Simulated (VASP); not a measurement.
A run of VASP 6.6.1:

The input INCAR:

```
  ALGO = Normal
  EDIFF = 1E-6
  ENCUT = 520
  GGA = PE
  ISIF = 2
  ISMEAR = -1
  LASPH = T
  LCHARG = F
  LDAU = T
  LDAUJ = 0 0 0
  LDAUL = -1 2 -1
  LDAUPRINT = 1
  LDAUTYPE = 2
  LDAUU = 0 5 0
  LMAXMIX = 4
  LREAL = F
  LWAVE = F
  NBANDS = 32
  NELM = 150
  PREC = Accurate
  SIGMA = 0.05
```

KPOINTS

```
k-points
0
Gamma
  4 4 3
```

File POSCAR:

```
LiIrF5
1.0
    2.5795800000      4.4135230000     -0.0034800000
   -2.5988240000      4.4246330000      0.0159470000
   -2.6098420000      1.4850370000      4.5837180000
Li Ir F
1 1 5
Direct
    0.4169525520     -0.0139777735      0.4349015141
    1.0019940398      0.9685120594      0.0084953039
    0.2582262959      0.1328850251      0.8162852754
    0.5990045062      0.4184310633      0.7732392821
    0.7133705585      0.8670819960      0.2189703147
    0.3812784777      0.4883868116      0.2890569500
    0.0278758382      0.2083942467      0.1472928188
```

Potentials or basis: VASP PAW PBE potentials, release 64 (Li_sv, Ir, F).

Command:

```bash
$ cat potpaw_PBE.64/Li_sv/POTCAR potpaw_PBE.64/Ir/POTCAR potpaw_PBE.64/F/POTCAR > POTCAR
$ mpirun -np 1 vasp_std > vasp.out
```

Hardware: 1 thread of Intel(R) Xeon(R) Platinum 8488C (Sapphire Rapids) (shared host).

Estimate the wall time of this run.

It took 2.1 min on 1 thread of Intel(R) Xeon(R) Platinum 8488C (Sapphire Rapids), on a shared host, peak memory 0.27 GiB. Counts: scf iterations 21, k points 26.
